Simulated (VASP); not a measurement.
# Sb in VASP: notebook, part 2 of 3

VASP 6.6.1.

## Step 3: Single point, PBE

INCAR reads:

```
ALGO = Normal
DIPOL = 0.5 0.5 0.500
EDIFF = 1E-6
ENCUT = 520
GGA = PE
IDIPOL = 3
ISIF = 2
ISMEAR = 0
LASPH = True
LCHARG = False
LDIPOL = True
LREAL = False
LUSENCCL = False
LWAVE = False
NBANDS = 24
NELM = 100
PREC = Accurate
SIGMA = 0.01
```

KPOINTS reads:

```
k-points
0
Gamma
  3 3 1
```

POSCAR reads:

```
Sb
1.0
    4.0788633379      0.0000000000      0.0000000000
   -2.0394316689      3.5323992692      0.0000000000
    0.0000000000      0.0000000000     49.1000000000
Sb
6
Direct
    0.3333333333      0.6666666667      0.4016049254
    0.6666666667      0.3333333333      0.3681037913
    0.6666666667      0.3333333333      0.5167586587
    0.3333333333      0.6666666667      0.4832413413
    0.3333333333      0.6666666667      0.6318962087
    0.6666666667      0.3333333333      0.5983950746
```

Potentials or basis: VASP PAW PBE potentials, release 64 (Sb).

Launch:

```bash
$ cat potpaw_PBE.64/Sb/POTCAR > POTCAR
$ mpirun -np 1 vasp_std > vasp.out
```

OUTCAR:

```text
EDIFF = 1E-6
   ENCUT = 520
   GGA = PE
   ISIF = 2
   ISMEAR = 0
   LASPH = True
   LREAL = False
   NELM = 100
   PREC = Accurate

 ion  position               nearest neighbor table
   1  0.333  0.667  0.402-   2 2.87   2 2.87   2 2.87
   2  0.667  0.333  0.368-   1 2.87   1 2.87   1 2.87
   3  0.667  0.333  0.517-   4 2.87   4 2.87   4 2.87
   4  0.333  0.667  0.483-   3 2.87   3 2.87   3 2.87
   5  0.333  0.667  0.632-   6 2.87   6 2.87   6 2.87
   6  0.667  0.333  0.598-   5 2.87   5 2.87   5 2.87

  LATTYP: Found a hexagonal cell.
 ALAT       =     4.0788633379
 C/A-ratio  =    12.0376673432

  Lattice vectors:

 A1 = (   4.0788633379,   0.0000000000,   0.0000000000)
 A2 = (  -2.0394316689,   3.5323992692,   0.0000000000)
 A3 = (   0.0000000000,   0.0000000000,  49.1000000000)

Analysis of symmetry for initial positions (statically):
=====================================================================
 Subroutine PRICEL returns:
 Original cell was already a primitive cell.

 Routine SETGRP: Setting up the symmetry group for a
 hexagonal supercell.

 Subroutine GETGRP returns: Found 12 space group operations
 (whereof 12 operations were pure point group operations)
 out of a pool of 24 trial point group operations.

The static configuration has the point symmetry D_3d.

Analysis of symmetry for dynamics (positions and initial velocities):
=====================================================================
 Subroutine PRICEL returns:
 Original cell was already a primitive cell.

 Routine SETGRP: Setting up the symmetry group for a
 hexagonal supercell.

 Subroutine GETGRP returns: Found 12 space group operations
 (whereof 12 operations were pure point group operations)
 out of a pool of 24 trial point group operations.

The dynamic configuration has the point symmetry D_3d.

 Subroutine INISYM returns: Found 12 space group operations
 (whereof 12 operations are pure point group operations),
 and found     1 'primitive' translations

----------------------------------------------------------------------------------------

                                     Primitive cell

  volume of cell :     707.4413

  direct lattice vectors                    reciprocal lattice vectors
     4.078863338  0.000000000  0.000000000     0.245166341  0.141546853 -0.000000000
    -2.039431669  3.532399269  0.000000000     0.000000000  0.283093706  0.000000000
     0.000000000  0.000000000 49.100000000     0.000000000 -0.000000000  0.020366599

  length of vectors
     4.078863338  4.078863338 49.100000000     0.283093706  0.283093706  0.020366599

  position of ions in fractional coordinates (direct lattice)
     0.333333333  0.666666667  0.401604925
     0.666666667  0.333333333  0.368103791
     0.666666667  0.333333333  0.516758659
     0.333333333  0.666666667  0.483241341
     0.333333333  0.666666667  0.631896209
     0.666666667  0.333333333  0.598395075

  ion indices of the primitive-cell ions
   primitive index   ion index
                 1           1
                 2           2
                 3           3
                 4           4
                 5           5
[... 27 lines left out ...]

 Following reciprocal coordinates:
            Coordinates               Weight
  0.000000  0.000000  0.000000      1.000000
  0.333333  0.000000  0.000000      6.000000
  0.333333  0.333333  0.000000      2.000000
   k-points           NKPTS =      3   k-points in BZ     NKDIM =      3   number of bands    NBANDS=     24
   number of dos      NEDOS =    301   number of ions     NIONS =      6
   total plane-waves  NPLWV = 340200
   dimension x,y,z NGX =    30 NGY =   30 NGZ =  378
   dimension x,y,z NGXF=    60 NGYF=   60 NGZF=  756
   ions per type =               6
   NGX,Y,Z   is equivalent  to a cutoff of  12.23, 12.23, 12.80 a.u.
   NGXF,Y,Z  is equivalent  to a cutoff of  24.45, 24.45, 25.60 a.u.
 SYSTEM =  unknown system
   PREC   = accura    normal or accurate (medium, high low for compatibility)
   ISTART =      0    job   : 0-new  1-cont  2-samecut
   ICHARG =      2    charge: 1-file 2-atom 10-const
   ISPIN  =      1    spin polarized calculation?
   LNONCOLLINEAR =      F non collinear calculations
   LSORBIT =      F    spin-orbit coupling
   LASPH  =      T    aspherical Exc in radial PAW
   ENCUT  =  520.0 eV  38.22 Ry    6.18 a.u.   7.58  7.58 91.29*2*pi/ulx,y,z
   NELM   =    100;   NELMIN=  2; NELMDL= -5     # of ELM steps
   EDIFF  = 0.1E-05   stopping-criterion for ELM
   LREAL  =      F    real-space projection
   EDIFFG = 0.1E-04   stopping-criterion for IOM
   NSW    =      0    number of steps for IOM
   IBRION =     -1    ionic relax: 0-MD 1-quasi-New 2-CG
   NFREE  =      0    steps in history (QN), initial steepest desc. (CG)
   ISIF   =      2    stress and relaxation
   ISYM   =      2    0-nonsym 1-usesym 2-fastsym
   POTIM  = 0.5000    time-step for ionic-motion
   TEBEG  =    0.0;   TEEND  =   0.0 temperature during run
   PSTRESS=    0.0 pullay stress
   NELECT =      30.0000    total number of electrons
   NUPDOWN=      -1.0000    fix difference up-down
   EMIN   =  10.00;   EMAX   =-10.00  energy-range for DOS
   EFERMI =   0.00;   METHOD = LEGACY
   ISMEAR =     0;   SIGMA  =   0.01  broadening in eV -4-tet -1-fermi 0-gaus
   EFERMI_NEDOS =   21; number of points for ismear=-14 and -15
   IALGO  =     38    algorithm
   IMIX   =      4    mixing-type and parameters
     AMIX     =   0.40;   BMIX     =  1.00
     AMIX_MAG =   1.60;   BMIX_MAG =  1.00
  volume/ion in A,a.u.               =     117.91       795.67
  Fermi-wavevector in a.u.,A,eV,Ry     =   0.570889  1.078824  4.434335  0.325914
  Thomas-Fermi vector in A             =   1.611127
   LORBIT       =      0    0 simple, 1 ext, 2 COOP (PROOUT), +10 PAW based schemes
   GGA     = PE    functional components
   LHFCALC =     F    Hartree Fock is set to
   AEXX    =    0.0000 exact exchange contribution
   IVDW    =     0    specifies the selected vdW correction
   LEPSILON=     F    determine dielectric tensor
   LRPA    =     F    only Hartree local field effects (RPA)
 non-spin polarized calculation
 Gauss-broadening in eV      SIGMA  =   0.01
  energy-cutoff  :      520.00
  volume of cell :      707.44
 maximum number of plane-waves:     19149
 NGX is ok and might be reduce to    30
   NGX = 15   NGY = 15   NGZ =183

 number of electron      30.0000002 magnetization

 dipolmoment           0.000000      0.000000      0.000000 electrons x Angstroem

 Free energy of the ion-electron system (eV)
  ---------------------------------------------------
  ext. energy  EPLUGINS =         0.00000000
  ---------------------------------------------------
  free energy    TOTEN  =       -23.08381058 eV

  energy without entropy =      -23.08381058  energy(sigma->0) =      -23.08381058

 E-fermi :  -1.5300     XC(G=0):  -2.9425

 val. band max:       -1.6107445796   @ k =   0.0000   0.0000   0.0000
 cond. band min:      -0.8906488646   @ k =   0.3333   0.0000   0.0000
 fundamental gap:      0.7200957150
 Fermi energy:        -1.5300008474

 k-point     1 :       0.0000    0.0000    0.0000
  band No.  band energies     occupation
      1     -13.1989      2.00000
      2     -13.1468      2.00000
      3     -13.1200      2.00000
      4      -8.4017      2.00000
      5      -8.1232      2.00000
      6      -7.8692      2.00000
[... 70 lines left out ...]
     23       2.5859      0.00000
     24       2.5859      0.00000

------------------------ aborting loop because EDIFF is reached ----------------------------------------

 vacuum level on the upper side and lower side of the slab       (xc-potential included)        -0.145        -0.145

  FORCE on cell =-STRESS in cart. coord.  units (eV):
  Direction    XX          YY          ZZ          XY          YZ          ZX
  --------------------------------------------------------------------------------------
  -------------------------------------------------------------------------------------
  Total        6.2139961      6.2139961      0.0070232      0.0000000     -0.0000000     -0.0000000
  in kB       14.0731437     14.0731437      0.0159057      0.0000000     -0.0000000     -0.0000000
  external PRESSURE =       9.3873977 kB  Pullay stress =       0.0000000 kB

 VOLUME and BASIS-vectors are now :
 -----------------------------------------------------------------------------
  energy-cutoff  :      520.00
  volume of cell :      707.44
      direct lattice vectors                 reciprocal lattice vectors
     4.078863338  0.000000000  0.000000000     0.245166341  0.141546853 -0.000000000
    -2.039431669  3.532399269  0.000000000     0.000000000  0.283093706  0.000000000
     0.000000000  0.000000000 49.100000000     0.000000000 -0.000000000  0.020366599

 POSITION                                       TOTAL-FORCE (eV/Angst)
 -----------------------------------------------------------------------------------
     -0.00000      2.35493     19.71880         0.000000     -0.000000     -0.139274
      2.03943      1.17747     18.07390        -0.000000     -0.000000      0.088095
      2.03943      1.17747     25.37285         0.000000     -0.000000     -0.110038
     -0.00000      2.35493     23.72715        -0.000000      0.000000      0.110038
     -0.00000      2.35493     31.02610         0.000000      0.000000     -0.088095
      2.03943      1.17747     29.38120        -0.000000      0.000000      0.139274
 -----------------------------------------------------------------------------------
    total drift:                                0.000000     -0.000000     -0.000000

  FREE ENERGIE OF THE ION-ELECTRON SYSTEM (eV)
  ---------------------------------------------------
  free  energy   TOTEN  =       -23.0838105813 eV

  energy  without entropy=      -23.0838105813  energy(sigma->0) =      -23.08381058

 vacuum level on the upper side and lower side of the slab         2.785         2.785
```

Run time: 21 s. Hardware: 1 × NVIDIA H100 80GB with 1 thread of AMD EPYC 7R13 (Zen 3), shared host; peak memory 1.5 GiB.

What came out:

| Quantity | Value |
| --- | --- |
| Free energy | -23.0838 eV |
| Largest force | 0.139 eV/Å |
| Band gap on the k mesh | 0.72 eV, indirect (least direct gap 1.31 eV) |

Forces in eV/Å, atoms in the order of the input:
```
Sb   0.000  0.000 -0.139
Sb   0.000  0.000  0.088
Sb   0.000  0.000 -0.110
Sb   0.000  0.000  0.110
Sb   0.000  0.000 -0.088
Sb   0.000  0.000  0.139
```

Caveat: the k points lie up to 0.59 Å⁻¹ apart; spin-orbit coupling is left out, which moves the levels of the heavy elements.

## Step 4: Single point, HSE06

POSCAR reads:

```
Sb
1.0
    4.0806411415      0.0000000000      0.0000000000
   -2.0403205707      3.5339388922      0.0000000000
    0.0000000000      0.0000000000     26.5000000000
Sb
2
Direct
    0.3333333333      0.6666666667      0.5309915314
    0.6666666667      0.3333333333      0.4690084686
```

INCAR.step1 reads:

```
SYSTEM = Sb
  PREC = Accurate
  ENCUT = 520
  EDIFF = 1E-5
  ISMEAR = 0
  SIGMA = 0.01
  LREAL = .False.
  LASPH = .True.
  NELM = 80
  ALGO = Normal
  ISIF = 2
  LWAVE = .True.
  LCHARG = .False.
  LDIPOL = .True.
  IDIPOL = 3
  DIPOL = 0.5 0.5 0.500
  NBANDS = 12
  GGA = PE
  LUSENCCL = .False.
```

INCAR.step2 reads:

```
SYSTEM = Sb
  PREC = Accurate
  ENCUT = 520
  EDIFF = 1E-6
  ISMEAR = 0
  SIGMA = 0.01
  LREAL = .False.
  LASPH = .True.
  NELM = 80
  ALGO = Normal
  ISIF = 2
  LWAVE = .False.
  LCHARG = .False.
  LDIPOL = .True.
  IDIPOL = 3
  DIPOL = 0.5 0.5 0.500
  GGA = PE
  LHFCALC = .True.
  HFSCREEN = 0.2079
  PRECFOCK = Normal
  NBANDS = 12
  ISTART = 1
  LUSENCCL = .False.
```

KPOINTS reads:

```
regular mesh
0
Gamma
  3 3 1
  0 0 0
```

Potentials or basis: VASP PAW PBE potentials, release 64 (Sb).

Launch:

```bash
$ cat potpaw_PBE.64/Sb/POTCAR > POTCAR
$ cp INCAR.step1 INCAR
$ mpirun -np 1 vasp_std > vasp.out
$ cp INCAR.step2 INCAR
$ mpirun -np 1 vasp_std > vasp.out
```

OUTCAR:

```text
SYSTEM = Sb
   PREC = Accurate
   ENCUT = 520
   EDIFF = 1E-6
   ISMEAR = 0
   LREAL = .False.
   LASPH = .True.
   NELM = 80
   ISIF = 2
   GGA = PE
   LHFCALC = .True.
   HFSCREEN = 0.2079
   PRECFOCK = Normal
   ISTART = 1

 ion  position               nearest neighbor table
   1  0.333  0.667  0.531-   2 2.87   2 2.87   2 2.87
   2  0.667  0.333  0.469-   1 2.87   1 2.87   1 2.87

  LATTYP: Found a hexagonal cell.
 ALAT       =     4.0806411415
 C/A-ratio  =     6.4940775435

  Lattice vectors:

 A1 = (   4.0806411415,   0.0000000000,   0.0000000000)
 A2 = (  -2.0403205707,   3.5339388922,   0.0000000000)
 A3 = (   0.0000000000,   0.0000000000,  26.5000000000)

Analysis of symmetry for initial positions (statically):
=====================================================================
 Subroutine PRICEL returns:
 Original cell was already a primitive cell.

 Routine SETGRP: Setting up the symmetry group for a
 hexagonal supercell.

 Subroutine GETGRP returns: Found 12 space group operations
 (whereof 12 operations were pure point group operations)
 out of a pool of 24 trial point group operations.

The static configuration has the point symmetry D_3d.

Analysis of symmetry for dynamics (positions and initial velocities):
=====================================================================
 Subroutine PRICEL returns:
 Original cell was already a primitive cell.

 Routine SETGRP: Setting up the symmetry group for a
 hexagonal supercell.

 Subroutine GETGRP returns: Found 12 space group operations
 (whereof 12 operations were pure point group operations)
 out of a pool of 24 trial point group operations.

The dynamic configuration has the point symmetry D_3d.

 Subroutine INISYM returns: Found 12 space group operations
 (whereof 12 operations are pure point group operations),
 and found     1 'primitive' translations

[... 109 lines left out ...]
   LEPSILON=     F    determine dielectric tensor
   LRPA    =     F    only Hartree local field effects (RPA)
 non-spin polarized calculation
 Gauss-broadening in eV      SIGMA  =   0.01
  energy-cutoff  :      520.00
  volume of cell :      382.15
 maximum number of plane-waves:     10353
 NGX is ok and might be reduce to    30
  NGX = 24; NGY = 24; NGZ =150

 number of electron      10.0000000 magnetization

 dipolmoment           0.000000      0.000000      0.000000 electrons x Angstroem

 Free energy of the ion-electron system (eV)
  ---------------------------------------------------
  ext. energy  EPLUGINS =         0.00000000
  ---------------------------------------------------
  free energy    TOTEN  =        -9.63992773 eV

  energy without entropy =       -9.63992773  energy(sigma->0) =       -9.63992773

 E-fermi :  -3.2577     XC(G=0):  -1.6976

 val. band max:       -3.3054073825   @ k =   0.0000   0.0000   0.0000
 cond. band min:      -1.4486879041   @ k =   0.3333   0.0000   0.0000
 fundamental gap:      1.8567194784
 Fermi energy:        -3.2577225341

 k-point     1 :       0.0000    0.0000    0.0000
  band No.  band energies     occupation
      1     -15.7799      2.00000
      2     -10.1455      2.00000
      3      -3.9558      2.00000
      4      -3.3054      2.00000
      5      -3.3054      2.00000
      6      -0.9045      0.00000
      7       0.2115      0.00000
      8       0.2115      0.00000
      9       1.4260      0.00000
     10       1.6373      0.00000
     11       2.0294      0.00000
     12       2.3628      0.00000
[... 16 lines left out ...]
 k-point     3 :       0.3333    0.3333    0.0000
  band No.  band energies     occupation
      1     -12.5647      2.00000
      2     -12.5647      2.00000
      3      -7.1940      2.00000
      4      -5.2944      2.00000
      5      -5.2944      2.00000
      6      -1.2682      0.00000
      7       1.0197      0.00000
      8       1.0197      0.00000
      9       3.9252      0.00000
     10       4.7974      0.00000
     11       4.7974      0.00000
     12       5.3516      0.00000

------------------------ aborting loop because EDIFF is reached ----------------------------------------

 vacuum level on the upper side and lower side of the slab       (xc-potential included)         0.002         0.002

  FORCE on cell =-STRESS in cart. coord.  units (eV):
  Direction    XX          YY          ZZ          XY          YZ          ZX
  --------------------------------------------------------------------------------------
  -------------------------------------------------------------------------------------
  Total        0.8042219      0.8042219     -1.1185141      0.0000000      0.0000000     -0.0000000
  in kB        3.3717328      3.3717328     -4.6894158      0.0000000      0.0000000     -0.0000000
  external PRESSURE =       0.6846832 kB  Pullay stress =       0.0000000 kB

 VOLUME and BASIS-vectors are now :
 -----------------------------------------------------------------------------
  energy-cutoff  :      520.00
  volume of cell :      382.15
      direct lattice vectors                 reciprocal lattice vectors
     4.080641142  0.000000000  0.000000000     0.245059530  0.141485186 -0.000000000
    -2.040320571  3.533938892  0.000000000     0.000000000  0.282970371  0.000000000
     0.000000000  0.000000000 26.500000000     0.000000000 -0.000000000  0.037735849

 POSITION                                       TOTAL-FORCE (eV/Angst)
 -----------------------------------------------------------------------------------
     -0.00000      2.35596     14.07128         0.000000      0.000000     -0.675806
      2.04032      1.17798     12.42872        -0.000000     -0.000000      0.675806
 -----------------------------------------------------------------------------------
    total drift:                                0.000000     -0.000000     -0.000000

  FREE ENERGIE OF THE ION-ELECTRON SYSTEM (eV)
  ---------------------------------------------------
  free  energy   TOTEN  =        -9.6399277271 eV

  energy  without entropy=       -9.6399277271  energy(sigma->0) =       -9.63992773

 vacuum level on the upper side and lower side of the slab         1.778         1.778
```

Run time: 48 s. Hardware: 1 × NVIDIA H100 80GB with 1 thread of AMD EPYC 7R13 (Zen 3), shared host; peak memory 1.4 GiB.

Results:

```yaml
Free_energy: -9.6399 eV
Largest_force: 0.676 eV/Å
Band_gap_on_the_k_mesh: 1.86 eV, indirect (least direct gap 2.40 eV)
```

Forces on the atoms (eV/Å):
```
Sb   0.000  0.000 -0.676
Sb   0.000  0.000  0.676
```

Caveat: the k points lie up to 0.59 Å⁻¹ apart; the PAW data sets were made with another functional, which shifts forces and pressure a little; spin-orbit coupling is left out, which moves the levels of the heavy elements.

[end of part 2 of 3]
